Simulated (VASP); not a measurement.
Output of a VASP run:

File OUTCAR:
```
 ion  position               nearest neighbor table
   1  0.250  0.250  0.250-   3 2.62   3 2.62   3 2.62   3 2.62   2 3.02   2 3.02   2 3.02   2 3.02
                             2 3.02   2 3.02
   2  0.750  0.750  0.750-   3 2.62   3 2.62   3 2.62   3 2.62   1 3.02   1 3.02   1 3.02   1 3.02
                             1 3.02   1 3.02
   3  0.000  0.000  0.000-   2 2.62   1 2.62   2 2.62   1 2.62   2 2.62   2 2.62   1 2.62   1 2.62
  LATTYP: Found a face centered cubic cell.
 ALAT       =     6.0450041996
 Subroutine PRICEL returns:
 Original cell was already a primitive cell.
 Subroutine GETGRP returns: Found 48 space group operations
The static configuration has the point symmetry O_h .
The dynamic configuration has the point symmetry O_h .
 Subroutine INISYM returns: Found 48 space group operations
 Subroutine IBZKPT returns following result:
 Found     35 irreducible k-points:

 Following reciprocal coordinates:
            Coordinates               Weight
  0.000000  0.000000  0.000000      1.000000
  0.111111  0.000000  0.000000      8.000000
  0.222222  0.000000  0.000000      8.000000
  0.333333  0.000000  0.000000      8.000000
  0.444444  0.000000  0.000000      8.000000
  0.111111  0.111111  0.000000      6.000000
  0.222222  0.111111  0.000000     24.000000
  0.333333  0.111111  0.000000     24.000000
  0.444444  0.111111  0.000000     24.000000
 -0.444444  0.111111  0.000000     24.000000
 -0.333333  0.111111  0.000000     24.000000
 -0.222222  0.111111  0.000000     24.000000
 -0.111111  0.111111  0.000000     12.000000
  0.222222  0.222222  0.000000      6.000000
  0.333333  0.222222  0.000000     24.000000
  0.444444  0.222222  0.000000     24.000000
 -0.444444  0.222222  0.000000     24.000000
 -0.333333  0.222222  0.000000     24.000000
 -0.222222  0.222222  0.000000     12.000000
  0.333333  0.333333  0.000000      6.000000
  0.444444  0.333333  0.000000     24.000000
 -0.444444  0.333333  0.000000     24.000000
 -0.333333  0.333333  0.000000     12.000000
  0.444444  0.444444  0.000000      6.000000
 -0.444444  0.444444  0.000000     12.000000
  0.333333  0.222222  0.111111     24.000000
  0.444444  0.222222  0.111111     48.000000
 -0.444444  0.222222  0.111111     48.000000
  0.444444  0.333333  0.111111     24.000000
 -0.444444  0.333333  0.111111     48.000000
 -0.333333  0.333333  0.111111     48.000000
 -0.222222  0.333333  0.111111     24.000000
 -0.444444  0.444444  0.111111     24.000000
 -0.333333  0.444444  0.111111     24.000000
 -0.333333  0.444444  0.222222     24.000000
   k-points           NKPTS =     35   k-points in BZ     NKDIM =     35   number of bands    NBANDS=      8
   number of dos      NEDOS =    301   number of ions     NIONS =      3
   total plane-waves  NPLWV =  32768
   dimension x,y,z NGX =    32 NGY =   32 NGZ =   32
   dimension x,y,z NGXF=    64 NGYF=   64 NGZF=   64
   ions per type =               2   1
   PREC   = accura    normal or accurate (medium, high low for compatibility)
   ISTART =      0    job   : 0-new  1-cont  2-samecut
   ICHARG =      2    charge: 1-file 2-atom 10-const
   ISPIN  =      1    spin polarized calculation?
   LNONCOLLINEAR =      F non collinear calculations
   LSORBIT =      F    spin-orbit coupling
   INIWAV =      1    electr: 0-lowe 1-rand  2-diag
   ENCUT  =  500.0 eV  36.75 Ry    6.06 a.u.   7.79  7.79  7.79*2*pi/ulx,y,z
   NELM   =    100;   NELMIN=  2; NELMDL= -5     # of ELM steps
   EDIFF  = 0.1E-05   stopping-criterion for ELM
   LREAL  =      F    real-space projection
   NLSPLINE    = F    spline interpolate recip. space projectors
   LMAXMIX     =    2 max onsite mixed and CHGCAR
   VOSKOWN=      0    Vosko Wilk Nusair interpolation
   EDIFFG = -.2E-01   stopping-criterion for IOM
   NSW    =     40    number of steps for IOM
   NBLOCK =      1;   KBLOCK =     40    inner block; outer block
   IBRION =      2    ionic relax: 0-MD 1-quasi-New 2-CG
   NFREE  =      1    steps in history (QN), initial steepest desc. (CG)
   ISIF   =      3    stress and relaxation
...
```

**OSZICAR**
```
       N       E                     dE             d eps       ncg     rms          rms(c)
DAV:   1     0.639581680450E+01    0.63958E+01   -0.28704E+03   560   0.714E+02
DAV:   2    -0.969972178395E+01   -0.16096E+02   -0.15177E+02   752   0.694E+01
DAV:   3    -0.100162471007E+02   -0.31653E+00   -0.31660E+00   744   0.112E+01
DAV:   4    -0.100178291652E+02   -0.15821E-02   -0.15822E-02   856   0.813E-01
DAV:   5    -0.100178328677E+02   -0.37026E-05   -0.37025E-05   752   0.291E-02    0.384E+00
DAV:   6    -0.953316420296E+01    0.48467E+00   -0.10620E+00   600   0.446E+00    0.224E+00
DAV:   7    -0.944822364753E+01    0.84941E-01   -0.40724E-01   776   0.288E+00    0.971E-01
DAV:   8    -0.944528911020E+01    0.29345E-02   -0.10013E-02   640   0.705E-01    0.197E-01
DAV:   9    -0.944519889301E+01    0.90217E-04   -0.36656E-04   840   0.106E-01    0.133E-01
DAV:  10    -0.944520651817E+01   -0.76252E-05   -0.76180E-05   712   0.490E-02    0.802E-02
DAV:  11    -0.944520446482E+01    0.20533E-05   -0.40435E-06   720   0.119E-02    0.183E-02
DAV:  12    -0.944520435068E+01    0.11414E-06   -0.33797E-07   456   0.344E-03
   1 F= -.59983792E+01 E0= -.59983581E+01  d E =-.599838E+01
```

**OUTCAR**
```
------------------------ aborting loop because EDIFF is reached ----------------------------------------
  FORCE on cell =-STRESS in cart. coord.  units (eV):
  Direction    XX          YY          ZZ          XY          YZ          ZX
  --------------------------------------------------------------------------------------
  Total        3.4707084      3.4707084      3.4707084      0.0000000      0.0000000      0.0000000
  in kB      100.6929083    100.6929083    100.6929083      0.0000000      0.0000000      0.0000000
  external PRESSURE =       0.6929083 kB  Pullay stress =     100.0000000 kB
  volume of cell :       55.22
      direct lattice vectors                 reciprocal lattice vectors
     0.000000000  3.022502100  3.022502100    -0.165425857  0.165425857  0.165425857
     3.022502100  0.000000000  3.022502100     0.165425857 -0.165425857  0.165425857
     3.022502100  3.022502100  0.000000000     0.165425857  0.165425857 -0.165425857
  FREE ENERGIE OF THE ION-ELECTRON SYSTEM (eV)
  ---------------------------------------------------
  free  energy   TOTEN  =        -9.4452043507 eV

  energy  without entropy=       -9.4451407761  energy(sigma->0) =       -9.44518316
  enthalpy is  TOTEN    =        -5.9983792494 eV   P V=        3.4468251013

 reached required accuracy - stopping structural energy minimisation
```
(Selected blocks of OUTCAR.)

File POSCAR:
```
Mg2Si
1
    0.0000000000     3.0225020998     3.0225020998
    3.0225020998     0.0000000000     3.0225020998
    3.0225020998     3.0225020998    -0.0000000000
Mg Si
2 1
Direct
  0.2500000000   0.2500000000   0.2500000000
  0.7500000000   0.7500000000   0.7500000000
  0.0000000000   0.0000000000   0.0000000000
```

Q: Write an INCAR and KPOINTS that could have produced this output.

A: This is not unique; one that fits is the input of the run itself, PBEsol GGA, plane waves, VASP's PBE PAW potentials (set 64).

INCAR:
```
! general
SYSTEM   =  Mg2Si
PREC     =  Accurate
ENCUT    =  500   ! plane-wave cut-off (eV)
LREAL    =  F   ! projection in real space or not
LASPH    =  T   ! aspherical one-centre terms

! electronic loop
EDIFF    =  1E-6
NELM     =  100   ! most electronic steps
ALGO     =  Normal   ! blocked Davidson

! smearing
ISMEAR   =  1   ! Methfessel-Paxton
SIGMA    =  0.1   ! width (eV)

! functional
GGA      =  PS   ! PBEsol

! ions
IBRION   =  2
NSW      =  40
ISIF     =  3   ! ions, shape and volume
EDIFFG   =  -0.02
PSTRESS  =  100   ! kbar

! output
LWAVE    =  F
LCHARG   =  F
```

KPOINTS:
```
Automatic mesh
0
Gamma
9 9 9
0 0 0
```

POTCAR, in this order: Mg Si (PBE.64 set). Program: vasp_std.

The compound is Mg2Si in the antifluorite structure. It was relaxed first under an external pressure of 10 GPa.
